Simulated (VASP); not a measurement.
Calculation: PBEsol GGA, VASP's PBE PAW potentials (set 64) (plane waves; VASP 6.6.1).

Input for VASP

### POSCAR
```
Zr
1
    1.4515295248    -2.5141226272     0.0000000000
    1.4515295248     2.5141226272     0.0000000000
    0.0000000000     0.0000000000     4.9248171019
Zr
2
Direct
  0.3333330000   0.6666670000   0.2500000000
  0.6666670000   0.3333330000   0.7500000000
```

INCAR:
```
ALGO=Normal
EDIFF=1E-6
EDIFFG=-0.02
ENCUT=500
GGA=PS
IBRION=2
ISIF=3
ISMEAR=1
LASPH=.True.
LCHARG=.False.
LMAXMIX=4
LREAL=.False.
LWAVE=.False.
NELM=100
NSW=40
PREC=Accurate
PSTRESS=450
SIGMA=0.1
SYSTEM=Zr
```

File KPOINTS:
```
K-points
0
G
 14 14 8
```

POTCAR, in this order: Zr_sv (PBE.64 set). Program: vasp_std.

The resulting files:

File OUTCAR:
```
 ion  position               nearest neighbor table
   1  0.333  0.667  0.250-   2 2.98   2 2.98   2 2.98   2 2.98   2 2.98   2 2.98
   2  0.667  0.333  0.750-   1 2.98   1 2.98   1 2.98   1 2.98   1 2.98   1 2.98
  LATTYP: Found a hexagonal cell.
 ALAT       =     2.9030588258
 C/A-ratio  =     1.6964234614
 Subroutine PRICEL returns:
 Original cell was already a primitive cell.
 Subroutine GETGRP returns: Found 24 space group operations
The static configuration has the point symmetry D_3d.
 The point group associated with its full space group is D_6h.
The dynamic configuration has the point symmetry D_3d.
 Subroutine INISYM returns: Found 24 space group operations
 Subroutine IBZKPT returns following result:
 Found    120 irreducible k-points:

 Following reciprocal coordinates:
            Coordinates               Weight
  0.000000  0.000000  0.000000      1.000000
  0.071429  0.000000  0.000000      6.000000
  0.142857  0.000000  0.000000      6.000000
  0.214286  0.000000  0.000000      6.000000
  0.285714  0.000000  0.000000      6.000000
  0.357143  0.000000  0.000000      6.000000
  0.428571  0.000000  0.000000      6.000000
...
```

**OSZICAR**
```
...
DAV:   6    -0.169017896482E+02   -0.15473E-01   -0.18353E-02  5024   0.122E+00    0.123E-01
DAV:   7    -0.169024357527E+02   -0.64610E-03   -0.10013E-03  5848   0.216E-01    0.102E-01
DAV:   8    -0.169026841599E+02   -0.24841E-03   -0.29216E-04  5584   0.134E-01    0.164E-02
DAV:   9    -0.169026899322E+02   -0.57722E-05   -0.16353E-05  5752   0.289E-02    0.104E-02
DAV:  10    -0.169026891772E+02    0.75500E-06   -0.13299E-06  2640   0.137E-02
   3 F= -.74459707E+01 E0= -.74460531E+01  d E =-.116951E+00
       N       E                     dE             d eps       ncg     rms          rms(c)
DAV:   1    -0.168622470319E+02    0.40443E-01   -0.15063E-01  4464   0.423E+00    0.931E-01
DAV:   2    -0.168585214363E+02    0.37256E-02   -0.13193E-02  4464   0.113E+00    0.260E-01
DAV:   3    -0.168576143493E+02    0.90709E-03   -0.49414E-03  5824   0.564E-01    0.155E-01
DAV:   4    -0.168577621834E+02   -0.14783E-03   -0.44951E-04  4648   0.102E-01    0.645E-02
DAV:   5    -0.168578816373E+02   -0.11945E-03   -0.36932E-04  5952   0.115E-01    0.267E-02
DAV:   6    -0.168578847533E+02   -0.31160E-05   -0.12906E-05  4368   0.315E-02    0.652E-03
DAV:   7    -0.168578855974E+02   -0.84416E-06   -0.35814E-07  2064   0.702E-03
   4 F= -.74466449E+01 E0= -.74467498E+01  d E =-.117625E+00
       N       E                     dE             d eps       ncg     rms          rms(c)
DAV:   1    -0.168448897983E+02    0.12995E-01   -0.13065E-02  4464   0.125E+00    0.274E-01
DAV:   2    -0.168445641088E+02    0.32569E-03   -0.11442E-03  4488   0.335E-01    0.771E-02
DAV:   3    -0.168444835914E+02    0.80517E-04   -0.43016E-04  5792   0.167E-01    0.456E-02
DAV:   4    -0.168444980053E+02   -0.14414E-04   -0.39369E-05  4576   0.305E-02    0.189E-02
DAV:   5    -0.168445105232E+02   -0.12518E-04   -0.31839E-05  5928   0.338E-02    0.808E-03
DAV:   6    -0.168445112332E+02   -0.71002E-06   -0.10276E-06  2424   0.937E-03
   5 F= -.74466334E+01 E0= -.74467446E+01  d E =-.117614E+00
       N       E                     dE             d eps       ncg     rms          rms(c)
DAV:   1    -0.168538599648E+02   -0.93494E-02   -0.12493E+00  3872   0.106E+01    0.863E-01
DAV:   2    -0.168378268488E+02    0.16033E-01   -0.39116E-02  4312   0.162E+00    0.387E-01
DAV:   3    -0.168331923650E+02    0.46345E-02   -0.17525E-02  4840   0.101E+00    0.829E-02
DAV:   4    -0.168332420814E+02   -0.49716E-04   -0.32153E-04  4992   0.162E-01    0.413E-02
DAV:   5    -0.168332525641E+02   -0.10483E-04   -0.27286E-05  5080   0.425E-02    0.850E-03
DAV:   6    -0.168332528242E+02   -0.26003E-06   -0.45557E-07  2480   0.672E-03
   6 F= -.74510477E+01 E0= -.74513108E+01  d E =-.441430E-02
       N       E                     dE             d eps       ncg     rms          rms(c)
DAV:   1    -0.168420345874E+02   -0.87820E-02   -0.14187E+00  3920   0.113E+01    0.938E-01
DAV:   2    -0.168233069776E+02    0.18728E-01   -0.44035E-02  4360   0.171E+00    0.419E-01
DAV:   3    -0.168178356287E+02    0.54713E-02   -0.20467E-02  4832   0.109E+00    0.894E-02
DAV:   4    -0.168178947373E+02   -0.59109E-04   -0.39194E-04  5088   0.176E-01    0.447E-02
DAV:   5    -0.168179062651E+02   -0.11528E-04   -0.33541E-05  5040   0.464E-02    0.918E-03
DAV:   6    -0.168179065155E+02   -0.25034E-06   -0.55412E-07  2536   0.729E-03
   7 F= -.74534428E+01 E0= -.74535614E+01  d E =-.680939E-02
       N       E                     dE             d eps       ncg     rms          rms(c)
DAV:   1    -0.168786471223E+02   -0.60741E-01   -0.57168E+00  3896   0.227E+01    0.193E+00
DAV:   2    -0.168007549544E+02    0.77892E-01   -0.18108E-01  4336   0.341E+00    0.866E-01
DAV:   3    -0.167776318459E+02    0.23123E-01   -0.86296E-02  4768   0.223E+00    0.179E-01
DAV:   4    -0.167778804666E+02   -0.24862E-03   -0.18151E-03  5176   0.364E-01    0.947E-02
DAV:   5    -0.167779231228E+02   -0.42656E-04   -0.13555E-04  5000   0.927E-02    0.175E-02
DAV:   6    -0.167779245911E+02   -0.14683E-05   -0.25995E-06  3688   0.158E-02    0.973E-03
DAV:   7    -0.167779248968E+02   -0.30567E-06   -0.14839E-06  2168   0.138E-02
   8 F= -.74522697E+01 E0= -.74523788E+01  d E =-.563636E-02
       N       E                     dE             d eps       ncg     rms          rms(c)
DAV:   1    -0.168607332736E+02   -0.82809E-01   -0.29995E+00  3896   0.165E+01    0.144E+00
DAV:   2    -0.168197830981E+02    0.40950E-01   -0.95217E-02  4344   0.254E+00    0.626E-01
DAV:   3    -0.168079993737E+02    0.11784E-01   -0.43406E-02  4792   0.160E+00    0.139E-01
DAV:   4    -0.168081240611E+02   -0.12469E-03   -0.82165E-04  4928   0.253E-01    0.692E-02
DAV:   5    -0.168081426014E+02   -0.18540E-04   -0.94692E-05  5224   0.731E-02    0.149E-02
DAV:   6    -0.168081419233E+02    0.67806E-06   -0.14842E-06  3136   0.113E-02
   9 F= -.74539588E+01 E0= -.74540119E+01  d E =-.732543E-02
       N       E                     dE             d eps       ncg     rms          rms(c)
DAV:   1    -0.168048621881E+02    0.32804E-02   -0.37643E-01  3904   0.583E+00    0.497E-01
DAV:   2    -0.167997943125E+02    0.50679E-02   -0.11806E-02  4344   0.888E-01    0.220E-01
DAV:   3    -0.167983055510E+02    0.14888E-02   -0.55577E-03  4792   0.566E-01    0.467E-02
DAV:   4    -0.167983227532E+02   -0.17202E-04   -0.10918E-04  5032   0.917E-02    0.238E-02
DAV:   5    -0.167983268586E+02   -0.41054E-05   -0.10271E-05  4608   0.249E-02    0.481E-03
DAV:   6    -0.167983269630E+02   -0.10438E-06   -0.24741E-07  2192   0.564E-03
  10 F= -.74540091E+01 E0= -.74540967E+01  d E =-.737568E-02
       N       E                     dE             d eps       ncg     rms          rms(c)
DAV:   1    -0.168032391318E+02   -0.49123E-02   -0.57140E-02  3904   0.227E+00    0.195E-01
DAV:   2    -0.168024670120E+02    0.77212E-03   -0.17975E-03  4360   0.348E-01    0.860E-02
DAV:   3    -0.168022428105E+02    0.22420E-03   -0.83706E-04  4784   0.221E-01    0.185E-02
DAV:   4    -0.168022445239E+02   -0.17134E-05   -0.16150E-05  4864   0.354E-02    0.931E-03
DAV:   5    -0.168022442859E+02    0.23795E-06   -0.14821E-06  2592   0.100E-02
  11 F= -.74540504E+01 E0= -.74541186E+01  d E =-.741702E-02
       N       E                     dE             d eps       ncg     rms          rms(c)
DAV:   1    -0.168989031618E+02   -0.96659E-01   -0.51832E-01  4480   0.783E+00    0.169E+00
DAV:   2    -0.168857748616E+02    0.13128E-01   -0.43506E-02  4688   0.209E+00    0.469E-01
DAV:   3    -0.168828492911E+02    0.29256E-02   -0.17054E-02  5760   0.104E+00    0.289E-01
DAV:   4    -0.168833230605E+02   -0.47377E-03   -0.13276E-03  4720   0.198E-01    0.121E-01
DAV:   5    -0.168836812643E+02   -0.35820E-03   -0.12217E-03  6072   0.210E-01    0.446E-02
DAV:   6    -0.168836819715E+02   -0.70723E-06   -0.35061E-05  4304   0.547E-02    0.115E-02
DAV:   7    -0.168836824012E+02   -0.42969E-06   -0.17570E-06  3040   0.148E-02
  12 F= -.74530002E+01 E0= -.74530814E+01  d E =0.105021E-02
       N       E                     dE             d eps       ncg     rms          rms(c)
DAV:   1    -0.168303724868E+02    0.53309E-01   -0.30865E-01  4496   0.603E+00    0.132E+00
DAV:   2    -0.168224400223E+02    0.79325E-02   -0.25349E-02  4648   0.160E+00    0.356E-01
DAV:   3    -0.168207187471E+02    0.17213E-02   -0.98862E-03  5768   0.792E-01    0.224E-01
DAV:   4    -0.168210179523E+02   -0.29921E-03   -0.77103E-04  4704   0.147E-01    0.939E-02
DAV:   5    -0.168212511626E+02   -0.23321E-03   -0.73656E-04  6024   0.162E-01    0.332E-02
DAV:   6    -0.168212552705E+02   -0.41078E-05   -0.21991E-05  4288   0.424E-02    0.907E-03
DAV:   7    -0.168212570627E+02   -0.17922E-05   -0.10920E-06  2456   0.117E-02    0.208E-03
DAV:   8    -0.168212576429E+02   -0.58021E-06   -0.20494E-07  1944   0.527E-03
  13 F= -.74541535E+01 E0= -.74542265E+01  d E =-.103152E-03
```

**OUTCAR**
```
------------------------ aborting loop because EDIFF is reached ----------------------------------------
  FORCE on cell =-STRESS in cart. coord.  units (eV):
  Direction    XX          YY          ZZ          XY          YZ          ZX
  --------------------------------------------------------------------------------------
  Total        9.3667246      9.3667195      9.3693625     -0.0000000     -0.0000000      0.0000000
  in kB      449.9817705    449.9815216    450.1084925     -0.0000000     -0.0000000      0.0000000
  external PRESSURE =       0.0239282 kB  Pullay stress =     450.0000000 kB
  volume of cell :       33.35
      direct lattice vectors                 reciprocal lattice vectors
     1.397801332 -2.421062257 -0.000000000     0.357704624 -0.206520918 -0.000000000
     1.397801332  2.421062257 -0.000000000     0.357704624  0.206520918 -0.000000000
     0.000000000 -0.000000000  4.927447573     0.000000000  0.000000000  0.202944828
 POSITION                                       TOTAL-FORCE (eV/Angst)
 -----------------------------------------------------------------------------------
      1.39780      0.80702      1.23186        -0.000000     -0.000000      0.000000
      1.39780     -0.80702      3.69559         0.000000      0.000000      0.000000
 -----------------------------------------------------------------------------------
    total drift:                                0.000054      0.001009     -0.000013
  FREE ENERGIE OF THE ION-ELECTRON SYSTEM (eV)
  ---------------------------------------------------
  free  energy   TOTEN  =       -16.8212576429 eV

  energy  without entropy=      -16.8214763946  energy(sigma->0) =      -16.82133056
  enthalpy is  TOTEN    =        -7.4541535481 eV   P V=        9.3671040948

 reached required accuracy - stopping structural energy minimisation
```
(Selected blocks of OUTCAR.)

CONTCAR:
```
Zr
   1.00000000000000
     1.3978013321057574   -2.4210622565070876   -0.0000000000000000
     1.3978013321057574    2.4210622565070876   -0.0000000000000000
     0.0000000000000000   -0.0000000000000000    4.9274475727555371
  Zr
     2
Direct
     0.3333330000000032    0.6666669999999968    0.2500000000000000
     0.6666669999999968    0.3333330000000032    0.7500000000000000
```

OUTCAR:
```
 val. band max:       12.9415876289   @ k =   0.2857   0.2143   0.3750

 cond. band min:      12.9547387724   @ k =   0.3571   0.2857   0.0000


 Fermi energy:        12.9542939601

 k-point     1 :       0.0000    0.0000    0.0000
  band No.  band energies     occupation
      1     -35.3334      2.00000
      2     -34.9373      2.00000
      3     -14.4640      2.00000
      4     -12.1972      2.00000
      5     -12.0891      2.00000
      6     -12.0891      2.00000
      7     -11.8749      2.00000
      8     -11.8749      2.00000
      9       7.2249      2.00000
     10       9.2850      2.00000
     11      12.9281      1.42698
     12      14.1115     -0.00000
     13      14.1115     -0.00000
     14      14.8635     -0.00000
     15      14.8635     -0.00000
     16      15.2148      0.00000

 k-point     2 :       0.0714    0.0000    0.0000
  band No.  band energies     occupation
      1     -35.3080      2.00000
      2     -34.9199      2.00000
      3     -14.4219      2.00000
      4     -12.2251      2.00000
      5     -12.2025      2.00000
      6     -12.1260      2.00000
      7     -12.0109      2.00000
      8     -11.8956      2.00000
      9       7.4541      2.00000
     10       9.5235      2.00000
     11      12.9323      1.36210
     12      13.9731     -0.00000
     13      14.3329     -0.00000
     14      14.6301     -0.00000
     15      14.7018     -0.00000
     16      15.0795      0.00000

 k-point     3 :       0.1429    0.0000    0.0000
  band No.  band energies     occupation
      1     -35.2357      2.00000
      2     -34.8712      2.00000
      3     -14.2997      2.00000
      4     -12.5981      2.00000
      5     -12.3774      2.00000
      6     -12.2252      2.00000
      7     -12.2211      2.00000
      8     -11.9559      2.00000
      9       8.0727      2.00000
     10      10.1104      2.00000
     11      12.6906      2.00123
     12      13.5502     -0.00000
     13      13.7992     -0.00000
...
```

Energy and stress use the plane-wave basis of the starting cell.

The crystal is elemental Zr in the hcp structure. This run relaxes it under an external pressure of 45 GPa, where hcp is a hypothetical phase: real zirconium is bcc at such pressures. Symmetry was kept, so distortions that lower it aren't found.
